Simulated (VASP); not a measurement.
# LaPIO (P1) in VASP: further runs

The runs below take LaPIO through single point, with PBE.

Program: VASP 6.6.1. These are calculated values, not measurements. Logs are shortened: lines on timing, memory, paths and dates and some standing lists are left out, and cuts for length are marked.

### 1 The cell of the first run

The typed cell holds 8 atoms: a = 4.443 Å, b = 4.443 Å, c = 9.623 Å, α = 90.00°, β = 90.00°, γ = 90.00°.

### 2 Single point, PBE

Input file INCAR:

```
SYSTEM = LaPIO
PREC = Accurate
ENCUT = 520
EDIFF = 1E-7
ISMEAR = -1
SIGMA = 0.05
LREAL = .FALSE.
LASPH = .TRUE.
NELM = 60
ALGO = Normal
ISIF = 2
LWAVE = .FALSE.
LCHARG = .FALSE.
GGA = PE
NBANDS = 39
```

Input file KPOINTS:

```
Automatic mesh
0
G
  3 3 2
  0 0 0
```

Input file POSCAR:

```
LaPIO
1.0
    4.4427390000      0.0000000000      0.0000000000
    0.0000000000      4.4427390000      0.0000000000
    0.0000000000      0.0000000000      9.6233860000
La I P O
2 2 2 2
Direct
    0.2511601514      0.2607013376      0.1394350180
    0.7582144708      0.7591407013      0.8598986885
    0.7428971182      0.2309901617      0.5041359663
    0.2572615677      0.7590423385      0.4949727674
    0.2198434344      0.2632148771      0.6610854017
    0.7260390493      0.7324168717      0.3479789754
    0.7583884626      0.2412698563     -0.0151904953
    0.2637325758      0.6739765717      0.0104956821
```

Potentials or basis: VASP PAW PBE potentials, release 64 (La, I, P, O).

On the command line:

```bash
$ cat potpaw_PBE.64/La/POTCAR potpaw_PBE.64/I/POTCAR potpaw_PBE.64/P/POTCAR potpaw_PBE.64/O/POTCAR > POTCAR
$ mpirun -np 1 vasp_std > vasp.out
```

OUTCAR:

```text
SYSTEM = LaPIO
   PREC = Accurate
   ENCUT = 520
   EDIFF = 1E-7
   ISMEAR = -1
   LREAL = .FALSE.
   LASPH = .TRUE.
   NELM = 60
   ISIF = 2
   GGA = PE

 ion  position               nearest neighbor table
   1  0.251  0.261  0.139-   8 2.22   7 2.65   7 2.70
   2  0.758  0.759  0.860-   7 2.46   7 2.60   8 2.66   8 2.70
   3  0.743  0.231  0.504-   5 2.61   6 2.68   6 2.69   5 2.78   4 3.01   4 3.10   4 3.19   4 3.28

   4  0.257  0.759  0.495-   6 2.52   5 2.73   6 2.75   5 2.76   3 3.01   3 3.10   3 3.19   3 3.28

   5  0.220  0.263  0.661-   3 2.61   4 2.73   4 2.76   3 2.78
   6  0.726  0.732  0.348-   4 2.52   3 2.68   3 2.69   4 2.75
   7  0.758  0.241  0.985-   2 2.46   2 2.60   1 2.65   1 2.70
   8  0.264  0.674  0.010-   1 2.22   2 2.66   2 2.70

  LATTYP: Found a simple tetragonal cell.
 ALAT       =     4.4427390000
 C/A-ratio  =     2.1660930340

  Lattice vectors:

 A1 = (   4.4427390000,   0.0000000000,   0.0000000000)
 A2 = (   0.0000000000,   4.4427390000,   0.0000000000)
 A3 = (   0.0000000000,   0.0000000000,   9.6233860000)

Analysis of symmetry for initial positions (statically):
=====================================================================
 Subroutine PRICEL returns:
 Original cell was already a primitive cell.

 Routine SETGRP: Setting up the symmetry group for a
 simple tetragonal supercell.

 Subroutine GETGRP returns: Found  1 space group operations
 (whereof  1 operations were pure point group operations)
 out of a pool of 16 trial point group operations.

The static configuration has the point symmetry C_1 .

Analysis of symmetry for dynamics (positions and initial velocities):
=====================================================================
 Subroutine PRICEL returns:
 Original cell was already a primitive cell.

 Routine SETGRP: Setting up the symmetry group for a
 simple tetragonal supercell.

 Subroutine GETGRP returns: Found  1 space group operations
 (whereof  1 operations were pure point group operations)
 out of a pool of 16 trial point group operations.

The dynamic configuration has the point symmetry C_1 .

 Subroutine INISYM returns: Found  1 space group operations
 (whereof  1 operations are pure point group operations),
 and found     1 'primitive' translations

----------------------------------------------------------------------------------------

                                     Primitive cell

  volume of cell :     189.9457

  direct lattice vectors                    reciprocal lattice vectors
     4.442739000  0.000000000  0.000000000     0.225086371  0.000000000  0.000000000
     0.000000000  4.442739000  0.000000000     0.000000000  0.225086371  0.000000000
     0.000000000  0.000000000  9.623386000     0.000000000  0.000000000  0.103913529

  length of vectors
     4.442739000  4.442739000  9.623386000     0.225086371  0.225086371  0.103913529

  position of ions in fractional coordinates (direct lattice)
     0.251160151  0.260701338  0.139435018
     0.758214471  0.759140701  0.859898689
     0.742897118  0.230990162  0.504135966
     0.257261568  0.759042339  0.494972767
     0.219843434  0.263214877  0.661085402
     0.726039049  0.732416872  0.347978975
     0.758388463  0.241269856  0.984809505
     0.263732576  0.673976572  0.010495682

  ion indices of the primitive-cell ions
   primitive index   ion index
                 1           1
                 2           2
                 3           3
                 4           4
                 5           5
                 6           6
                 7           7
                 8           8

----------------------------------------------------------------------------------------

 KPOINTS: Automatic mesh

Automatic generation of k-mesh.
 Grid dimensions read from file:
 generate k-points for:    3    3    2

 Generating k-lattice:

  Cartesian coordinates                     Fractional coordinates (reciprocal lattice)
     0.075028790  0.000000000  0.000000000     0.333333333  0.000000000  0.000000000
     0.000000000  0.075028790  0.000000000     0.000000000  0.333333333  0.000000000
     0.000000000  0.000000000  0.051956764     0.000000000  0.000000000  0.500000000

  Length of vectors
     0.075028790  0.075028790  0.051956764

  Shift w.r.t. Gamma in fractional coordinates (k-lattice)
     0.000000000  0.000000000  0.000000000

 Subroutine IBZKPT returns following result:
 ===========================================

 Found     10 irreducible k-points:

 Following reciprocal coordinates:
            Coordinates               Weight
  0.000000  0.000000  0.000000      1.000000
  0.333333  0.000000  0.000000      2.000000
  0.000000  0.333333  0.000000      2.000000
  0.333333  0.333333  0.000000      2.000000
 -0.333333  0.333333  0.000000      2.000000
  0.000000  0.000000  0.500000      1.000000
  0.333333  0.000000  0.500000      2.000000
  0.000000  0.333333  0.500000      2.000000
  0.333333  0.333333  0.500000      2.000000
 -0.333333  0.333333  0.500000      2.000000
   k-points           NKPTS =     10   k-points in BZ     NKDIM =     10   number of bands    NBANDS=     39
   number of dos      NEDOS =    301   number of ions     NIONS =      8
   total plane-waves  NPLWV =  93312
   dimension x,y,z NGX =    36 NGY =   36 NGZ =   72
   dimension x,y,z NGXF=    72 NGYF=   72 NGZF=  144
   ions per type =               2   2   2   2
   NGX,Y,Z   is equivalent  to a cutoff of  13.47, 13.47, 12.44 a.u.
   NGXF,Y,Z  is equivalent  to a cutoff of  26.94, 26.94, 24.88 a.u.
 SYSTEM =  LaPIO
   PREC   = accura    normal or accurate (medium, high low for compatibility)
   ISTART =      0    job   : 0-new  1-cont  2-samecut
   ICHARG =      2    charge: 1-file 2-atom 10-const
   ISPIN  =      1    spin polarized calculation?
   LNONCOLLINEAR =      F non collinear calculations
   LSORBIT =      F    spin-orbit coupling
   LASPH  =      T    aspherical Exc in radial PAW
   ENCUT  =  520.0 eV  38.22 Ry    6.18 a.u.   8.26  8.26 17.89*2*pi/ulx,y,z
   NELM   =     60;   NELMIN=  2; NELMDL= -5     # of ELM steps
   EDIFF  = 0.1E-06   stopping-criterion for ELM
   LREAL  =      F    real-space projection
   EDIFFG = 0.1E-05   stopping-criterion for IOM
   NSW    =      0    number of steps for IOM
   IBRION =     -1    ionic relax: 0-MD 1-quasi-New 2-CG
   NFREE  =      0    steps in history (QN), initial steepest desc. (CG)
   ISIF   =      2    stress and relaxation
   ISYM   =      2    0-nonsym 1-usesym 2-fastsym
   POTIM  = 0.5000    time-step for ionic-motion
   TEBEG  =    0.0;   TEEND  =   0.0 temperature during run
   PSTRESS=    0.0 pullay stress
   NELECT =      58.0000    total number of electrons
   NUPDOWN=      -1.0000    fix difference up-down
   EMIN   =  10.00;   EMAX   =-10.00  energy-range for DOS
   EFERMI =   0.00;   METHOD = LEGACY
   ISMEAR =    -1;   SIGMA  =   0.05  broadening in eV -4-tet -1-fermi 0-gaus
   EFERMI_NEDOS =   21; number of points for ismear=-14 and -15
   IALGO  =     38    algorithm
   IMIX   =      4    mixing-type and parameters
     AMIX     =   0.40;   BMIX     =  1.00
     AMIX_MAG =   1.60;   BMIX_MAG =  1.00
  volume/ion in A,a.u.               =      23.74       160.23
  Fermi-wavevector in a.u.,A,eV,Ry     =   1.102405  2.083243 16.535103  1.215296
  Thomas-Fermi vector in A             =   2.238847
   LORBIT       =      0    0 simple, 1 ext, 2 COOP (PROOUT), +10 PAW based schemes
   GGA     = PE    functional components
   LHFCALC =     F    Hartree Fock is set to
   AEXX    =    0.0000 exact exchange contribution
   IVDW    =     0    specifies the selected vdW correction
   LEPSILON=     F    determine dielectric tensor
   LRPA    =     F    only Hartree local field effects (RPA)
 non-spin polarized calculation
  energy-cutoff  :      520.00
  volume of cell :      189.95
 maximum number of plane-waves:      5151
 NGX is ok and might be reduce to    36
   NGX = 17   NGY = 17   NGZ = 35

 number of electron      58.0000003 magnetization

 Free energy of the ion-electron system (eV)
  ---------------------------------------------------
  ext. energy  EPLUGINS =         0.00000000
  ---------------------------------------------------
  free energy    TOTEN  =       -38.94041406 eV

  energy without entropy =      -38.88504220  energy(sigma->0) =      -38.91272813

 E-fermi :   7.2012     XC(G=0):  -9.6118

 val. band max:        7.1398946889   @ k =  -0.3333   0.3333   0.5000
 cond. band min:       7.2028449539   @ k =   0.3333   0.3333   0.5000
 fundamental gap:      0.0629502650
 Fermi energy:         7.2011610584

 k-point     1 :       0.0000    0.0000    0.0000
  band No.  band energies     occupation
      1     -25.7879      2.00000
      2     -25.6690      2.00000
      3     -11.4831      2.00000
      4     -10.4264      2.00000
      5      -9.7824      2.00000
      6      -9.4249      2.00000
[... 31 lines left out ...]
     38       9.0608      0.00000
     39       9.0939      0.00000

 k-point     2 :       0.3333    0.0000    0.0000
  band No.  band energies     occupation
      1     -25.7751      2.00000
      2     -25.6668      2.00000
      3     -11.4645      2.00000
      4     -10.7933      2.00000
      5      -9.4840      2.00000
      6      -9.4098      2.00000
[... 31 lines left out ...]
     38       9.0887      0.00000
     39       9.1074      0.00000

 k-point     3 :       0.0000    0.3333    0.0000
  band No.  band energies     occupation
      1     -25.7728      2.00000
      2     -25.6646      2.00000
      3     -11.6162      2.00000
      4     -10.9590      2.00000
      5      -9.5011      2.00000
      6      -9.3848      2.00000
[... 244 lines left out ...]
 k-point     9 :       0.3333    0.3333    0.5000
  band No.  band energies     occupation
      1     -25.7638      2.00000
      2     -25.6586      2.00000
      3     -11.6301      2.00000
      4     -11.1157      2.00000
      5      -9.5442      2.00000
      6      -9.4524      2.00000
[... 31 lines left out ...]
     38       9.1232      0.00000
     39       9.1486      0.00000

 k-point    10 :      -0.3333    0.3333    0.5000
  band No.  band energies     occupation
      1     -25.7639      2.00000
      2     -25.6585      2.00000
      3     -11.6289      2.00000
      4     -11.1175      2.00000
      5      -9.5288      2.00000
      6      -9.4726      2.00000
[... 31 lines left out ...]
     38       9.1183      0.00000
     39       9.1796      0.00000

------------------------ aborting loop because EDIFF is reached ----------------------------------------

  FORCE on cell =-STRESS in cart. coord.  units (eV):
  Direction    XX          YY          ZZ          XY          YZ          ZX
  --------------------------------------------------------------------------------------
  -------------------------------------------------------------------------------------
  Total        7.4179695      5.8811602     -4.1941614      0.2304442      2.8658996     -0.9518629
  in kB       62.5699945     49.6071279    -35.3774248      1.9437788     24.1736397     -8.0288896
  external PRESSURE =      25.5998992 kB  Pullay stress =       0.0000000 kB

 VOLUME and BASIS-vectors are now :
 -----------------------------------------------------------------------------
  energy-cutoff  :      520.00
  volume of cell :      189.95
      direct lattice vectors                 reciprocal lattice vectors
     4.442739000  0.000000000  0.000000000     0.225086371  0.000000000  0.000000000
     0.000000000  4.442739000  0.000000000     0.000000000  0.225086371  0.000000000
     0.000000000  0.000000000  9.623386000     0.000000000  0.000000000  0.103913529

 POSITION                                       TOTAL-FORCE (eV/Angst)
 -----------------------------------------------------------------------------------
      1.11584      1.15823      1.34184         0.098313      0.182475     -2.057758
      3.36855      3.37266      8.27514         0.023252     -0.501295      2.152989
      3.30050      1.02623      4.85150         0.970778      0.190689      1.036942
      1.14295      3.37223      4.76331         0.328877     -0.143809     -1.064201
      0.97671      1.16939      6.36188        -0.963290      0.632051      1.751411
      3.22560      3.25394      3.34874        -0.306957     -0.744884     -1.794538
      3.36932      1.07190      9.47720         0.020606     -0.636728      0.169408
      1.17170      2.99430      0.10100        -0.171580      1.021502     -0.194253
 -----------------------------------------------------------------------------------
    total drift:                                0.000253      0.000407      0.000050

  FREE ENERGIE OF THE ION-ELECTRON SYSTEM (eV)
  ---------------------------------------------------
  free  energy   TOTEN  =       -38.9404140578 eV

  energy  without entropy=      -38.8850421965  energy(sigma->0) =      -38.91272813
```

Wall time 98 s (1 thread of Intel Xeon Platinum 8488C (Sapphire Rapids), shared host); peak memory 0.34 GiB.

What came out:

* Free energy: -38.9404 eV
* Pressure: 2.6 GPa
* Largest force: 2.211 eV/Å
* Band gap on the k mesh: zero (bands 29 and 30 overlap by 0.13 eV)

Forces on the atoms (eV/Å):
```
La   0.098  0.182 -2.058
La   0.023 -0.501  2.153
I    0.971  0.191  1.037
I    0.329 -0.144 -1.064
P   -0.963  0.632  1.751
P   -0.307 -0.745 -1.795
O    0.021 -0.637  0.169
O   -0.172  1.022 -0.194
```

Stress tensor (GPa, compression positive):
```
 6.26  0.19 -0.80
 0.19  4.96  2.42
-0.80  2.42 -3.54
```

Levels at points of the mesh, in eV from the Fermi level:
```
           k point  band 26  band 27  band 28  band 29  band 30  band 31  band 32  band 33
(0.00, 0.00, 0.00)    -2.42    -2.25    -1.43    -0.15     0.23     0.62     0.70     1.41
(0.00, 0.00, 0.50)    -2.56    -2.44    -1.02    -0.16     0.23     0.70     0.77     1.57
```

Caveat: the k points lie up to 0.47 Å⁻¹ apart; spin-orbit coupling is left out, which moves the levels of the heavy elements; forces of over 1 eV/Å act on the atoms, so gaps and moduli don't describe the material at rest.

### 3 Single point, PBE

Input file INCAR:

```
ALGO = Normal
EDIFF = 1E-6
ENCUT = 520
GGA = PE
ISIF = 2
ISMEAR = -1
LASPH = True
LCHARG = False
LREAL = False
LWAVE = False
NBANDS = 39
NELM = 60
PREC = Accurate
SIGMA = 0.05
```

Input file KPOINTS:

```
k-points
0
Gamma
  3 3 2
```

Input file POSCAR:

```
LaPIO
1.0
    4.4427390000      0.0000000000      0.0000000000
    0.0000000000      4.4427390000      0.0000000000
    0.0000000000      0.0000000000      9.6233860000
La I P O
2 2 2 2
Direct
    0.2518005222      0.2660154018      0.1373931171
    0.7621843192      0.7631159517      0.8616531645
    0.7403570185      0.2220303736      0.5065709720
    0.2610351407      0.7632496530      0.4920929078
    0.2018284216      0.2718856543      0.6696020507
    0.7133862691      0.7212113968      0.3437582157
    0.7625924008      0.2324374671     -0.0218914632
    0.2690891812      0.6447623864      0.0149054605
```

Potentials or basis: VASP PAW PBE potentials, release 64 (La, I, P, O).

On the command line:

```bash
$ cat potpaw_PBE.64/La/POTCAR potpaw_PBE.64/I/POTCAR potpaw_PBE.64/P/POTCAR potpaw_PBE.64/O/POTCAR > POTCAR
$ mpirun -np 1 vasp_std > vasp.out
```

It took 1.7 min on 1 thread of Intel Xeon Platinum 8488C (Sapphire Rapids), shared host; peak memory 0.33 GiB.

Results (log left out):

| Item | Value |
| --- | --- |
| Free energy | -39.2210 eV |
| Pressure | 3.8 GPa |
| Largest force | 2.245 eV/Å |
| Band gap on the k mesh | zero (bands 29 and 30 overlap by 0.03 eV) |

Forces in eV/Å, atoms in the order of the input:
```
La   0.087 -0.651 -1.008
La   0.013 -0.633  1.601
I    1.411  0.188  1.511
I    0.276 -0.069 -1.213
P   -1.239  0.782  1.489
P   -0.350 -0.947 -1.819
O   -0.002 -0.760  0.235
O   -0.197  2.090 -0.795
```

Stress tensor (GPa, compression positive):
```
 6.41  0.45 -1.15
 0.45  6.55  2.13
-1.15  2.13 -1.46
```

Levels at points of the mesh, in eV from the Fermi level:
| k point | band 27 | band 28 | band 29 | band 30 | band 31 | band 32 |
| --- | --- | --- | --- | --- | --- | --- |
| (0.00, 0.00, 0.00) | -2.10 | -1.26 | -0.22 | 0.35 | 0.63 | 0.66 |
| (0.00, 0.00, 0.50) | -2.45 | -0.89 | -0.22 | 0.40 | 0.68 | 0.72 |

Caveat: the k points lie up to 0.47 Å⁻¹ apart; spin-orbit coupling is left out, which moves the levels of the heavy elements; forces of over 1 eV/Å act on the atoms, so gaps and moduli don't describe the material at rest.

The gap in the log of VASP goes by the Fermi energy; the results here count the filled bands.